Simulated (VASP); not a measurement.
Level of theory: PBE GGA, VASP's PBE PAW potentials (set 64) (plane waves; VASP).

Input for VASP

### POSCAR
```
Mg2Ge
1
    0.0000000000     3.2034967181     3.2034967181
    3.2034967181     0.0000000000     3.2034967181
    3.2034967181     3.2034967181    -0.0000000000
Mg Ge
2 1
Direct
  0.2500000000   0.2500000000   0.2500000000
  0.7500000000   0.7500000000   0.7500000000
  0.9921960276   0.0078039724  -0.0078039724
```

**INCAR**
```
SYSTEM = Mg2Ge
PREC = Accurate; ENCUT = 480; LREAL = .FALSE.
LASPH = .TRUE.
EDIFF = 1E-7; NELM = 100; ALGO = Normal
LMAXMIX = 4
ISMEAR = 0; SIGMA = 0.05
GGA = PE
ISIF = 2
LWAVE = .FALSE.; LCHARG = .FALSE.
```

**KPOINTS**
```
kpoints
0
Gamma
  6 6 6
```

POTCAR, in this order: Mg Ge_d (PBE.64 set). Program: vasp_std.

Output of the run:

**OSZICAR**
```
       N       E                     dE             d eps       ncg     rms          rms(c)
DAV:   1     0.774381316114E+02    0.77438E+02   -0.88828E+03   835   0.220E+03
DAV:   2     0.670501304810E+00   -0.76768E+02   -0.74403E+02   815   0.421E+02
DAV:   3    -0.855421644400E+01   -0.92247E+01   -0.90797E+01   980   0.984E+01
DAV:   4    -0.881325597077E+01   -0.25904E+00   -0.25899E+00   900   0.171E+01
DAV:   5    -0.881948483190E+01   -0.62289E-02   -0.62287E-02  1021   0.290E+00    0.325E+00
DAV:   6    -0.841208418091E+01    0.40740E+00   -0.57939E-01   985   0.427E+00    0.171E+00
DAV:   7    -0.832878785018E+01    0.83296E-01   -0.29174E-01   990   0.378E+00    0.543E-01
DAV:   8    -0.832990695116E+01   -0.11191E-02   -0.19814E-02   955   0.234E+00    0.127E-01
DAV:   9    -0.832982256378E+01    0.84387E-04   -0.13139E-03   980   0.702E-01    0.258E-02
DAV:  10    -0.832984735067E+01   -0.24787E-04   -0.74001E-05   865   0.807E-02    0.116E-02
DAV:  11    -0.832985349833E+01   -0.61477E-05   -0.14192E-05   900   0.413E-02    0.294E-03
DAV:  12    -0.832985374775E+01   -0.24942E-06   -0.16404E-06   980   0.148E-02    0.131E-03
DAV:  13    -0.832985347681E+01    0.27093E-06   -0.16971E-07   825   0.424E-03    0.369E-04
DAV:  14    -0.832985342902E+01    0.47794E-07   -0.11017E-08   545   0.115E-03
   1 F= -.83298534E+01 E0= -.83298124E+01  d E =-.819759E-04
```

OUTCAR:
```
------------------------ aborting loop because EDIFF is reached ----------------------------------------
  FORCE on cell =-STRESS in cart. coord.  units (eV):
  Direction    XX          YY          ZZ          XY          YZ          ZX
  --------------------------------------------------------------------------------------
  Total        0.0582047      0.0455442      0.0582047      0.0000000      0.0000000      0.0000000
  in kB        1.4182920      1.1097892      1.4182920      0.0000000      0.0000000      0.0000000
  external PRESSURE =       1.3154577 kB  Pullay stress =       0.0000000 kB
  volume of cell :       65.75
      direct lattice vectors                 reciprocal lattice vectors
     0.000000000  3.203496718  3.203496718    -0.156079448  0.156079448  0.156079448
     3.203496718  0.000000000  3.203496718     0.156079448 -0.156079448  0.156079448
     3.203496718  3.203496718  0.000000000     0.156079448  0.156079448 -0.156079448
 POSITION                                       TOTAL-FORCE (eV/Angst)
 -----------------------------------------------------------------------------------
      1.60175      1.60175      1.60175         0.000000     -0.117722      0.000000
      4.80525      4.80525      4.80525        -0.000000     -0.117722     -0.000000
      3.20350      6.35699      3.20350         0.000000      0.235444      0.000000
 -----------------------------------------------------------------------------------
    total drift:                               -0.000000      0.000007     -0.000000
  FREE ENERGIE OF THE ION-ELECTRON SYSTEM (eV)
  ---------------------------------------------------
  free  energy   TOTEN  =        -8.3298534290 eV

  energy  without entropy=       -8.3297714532  energy(sigma->0) =       -8.32981244
```
(Selected blocks of OUTCAR.)

The compound is Mg2Ge in the antifluorite structure. This cell was strained or had an atom moved on purpose.
